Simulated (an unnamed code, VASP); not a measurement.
This is a calculation of Ta3AsAu2O13 for the unnamed code.

File input.yaml:

```yaml
crystal:
  lattice:
    - [5.415448025, 0.0, 0.0]
    - [-2.7077240125, 4.6899203875, 0.0]
    - [0.0, 0.0, 9.5147293381]
  atoms:
    - { symbol: Ta, position: [0.0, 0.0, 0.19408] }
    - { symbol: Ta, position: [0.0, 0.0, 0.80592] }
    - { symbol: Ta, position: [0.66667, 0.33333, 0.0] }
    - { symbol: As, position: [0.0, 0.0, 0.5] }
    - { symbol: Au, position: [0.33333, 0.66667, 0.27428] }
    - { symbol: Au, position: [0.33333, 0.66667, 0.72572] }
    - { symbol: O, position: [0.0, 0.0, 0.0] }
    - { symbol: O, position: [0.23947, 0.97129, 0.36402] }
    - { symbol: O, position: [0.02871, 0.26818, 0.36402] }
    - { symbol: O, position: [0.73182, 0.76053, 0.36402] }
    - { symbol: O, position: [0.23947, 0.97129, 0.63598] }
    - { symbol: O, position: [0.02871, 0.26818, 0.63598] }
    - { symbol: O, position: [0.73182, 0.76053, 0.63598] }
    - { symbol: O, position: [0.38452, 0.33425, 0.85844] }
    - { symbol: O, position: [0.66575, 0.05026, 0.85844] }
    - { symbol: O, position: [0.94974, 0.61548, 0.85844] }
    - { symbol: O, position: [0.38452, 0.33425, 0.14156] }
    - { symbol: O, position: [0.66575, 0.05026, 0.14156] }
    - { symbol: O, position: [0.94974, 0.61548, 0.14156] }
hamiltonian:
  xc: pbe
  pseudopotentials: { kind: paw }
kpoints:
  mp_grid: { grid: [6, 6, 3] }
scf:
  occupations: { method: fermi_dirac, width: 0.05 }
output:
  forces: true
  stress: true
  eigenvalues: true
```

Potentials or basis: unnamed-code PAW.

Run with:

```bash
$ dft run input.yaml --threads 8 --pin off --max-ram 20480MiB --backend cpu --events-out ev --progress --plain --runs-dir out
```

Question: Translate it to VASP 6.6.1. Potentials there: VASP PAW PBE potentials, release 64 (Ta_pv, As, Au, O).

Answer: As run (the cutoff follows the program's own potentials):

File INCAR:

```
PREC     = Accurate       # precision mode
ENCUT    = 520            # plane-wave cutoff, eV
EDIFF    = 1E-7           # SCF threshold, eV
ISMEAR   = -1             # smearing method
SIGMA    = 0.05           # smearing width, eV
LREAL    = False          # projectors in reciprocal space
LASPH    = True           # aspherical terms in the spheres
NELM     = 100            # most SCF steps
ALGO     = Normal         # electronic algorithm
ISIF     = 2              # what is computed and relaxed
LWAVE    = False          # write WAVECAR
LCHARG   = False          # write CHGCAR
GGA      = PE             # functional
NBANDS   = 84             # bands
KPAR     = 4
```

File KPOINTS:

```
Automatic mesh
0
Gamma
  6 6 3
```

POSCAR

```
Ta3AsAu2O13
1.0
    5.4154480250      0.0000000000      0.0000000000
   -2.7077240125      4.6899203875      0.0000000000
    0.0000000000      0.0000000000      9.5147293381
Ta As Au O
3 1 2 13
Direct
    0.0000000000      0.0000000000      0.1940800000
    0.0000000000      0.0000000000      0.8059200000
    0.6666700000      0.3333300000      0.0000000000
    0.0000000000      0.0000000000      0.5000000000
    0.3333300000      0.6666700000      0.2742800000
    0.3333300000      0.6666700000      0.7257200000
    0.0000000000      0.0000000000      0.0000000000
    0.2394700000      0.9712900000      0.3640200000
    0.0287100000      0.2681800000      0.3640200000
    0.7318200000      0.7605300000      0.3640200000
    0.2394700000      0.9712900000      0.6359800000
    0.0287100000      0.2681800000      0.6359800000
    0.7318200000      0.7605300000      0.6359800000
    0.3845200000      0.3342500000      0.8584400000
    0.6657500000      0.0502600000      0.8584400000
    0.9497400000      0.6154800000      0.8584400000
    0.3845200000      0.3342500000      0.1415600000
    0.6657500000      0.0502600000      0.1415600000
    0.9497400000      0.6154800000      0.1415600000
```

Potentials or basis: VASP PAW PBE potentials, release 64 (Ta_pv, As, Au, O).

Run with:

```console
$ cat potpaw_PBE.64/Ta_pv/POTCAR potpaw_PBE.64/As/POTCAR potpaw_PBE.64/Au/POTCAR potpaw_PBE.64/O/POTCAR > POTCAR
$ mpirun -np 4 vasp_std > vasp.out
```

Both were run:

|  | VASP | unnamed code | unnamed code less VASP |
| --- | --- | --- | --- |
| gap on the k mesh at the Fermi level (eV) | none | none | - |
| pressure (GPa) | 4.4 | 3.8 | -0.64 |
| largest component of the traceless stress (GPa) | 1.08 | 0.69 | -0.385 |
| rms of the force components (eV/Å) | 0.174 | 0.145 | -0.0285 |

Atom by atom the forces differ by 0.033 eV/Å (rms over components). A gap of «none» marks a metal or a gap that the smearing closes. The functional is the same, so the differences come from potentials, cutoffs and numerics. The two sets of potentials don't hold the same shells in valence.

Caveats: the pressure holds a Pulay correction of +0.7 GPa for the finite cutoff (unnamed code). The runs have no spin-orbit coupling, so splittings on Au, Ta are missing.

Time and hardware:

|  | unnamed code | VASP |
| --- | --- | --- |
| wall time | 5 s | not given |
| run on | 8 threads | 4 cores (one MPI rank each) |
| processor | Intel Xeon Platinum 8488C (Sapphire Rapids) | Intel Xeon Platinum 8488C (Sapphire Rapids) |
| launch command | `dft run input.yaml --threads 8 --pin off --max-ram 20480MiB --backend cpu --events-out ev --progress --plain --runs-dir out` | `mpirun -np 4 vasp_std > vasp.out` |

Each run was timed once on a host shared with other jobs, which can slow it. A time includes anything else that the run computed. The unnamed code was a development build.
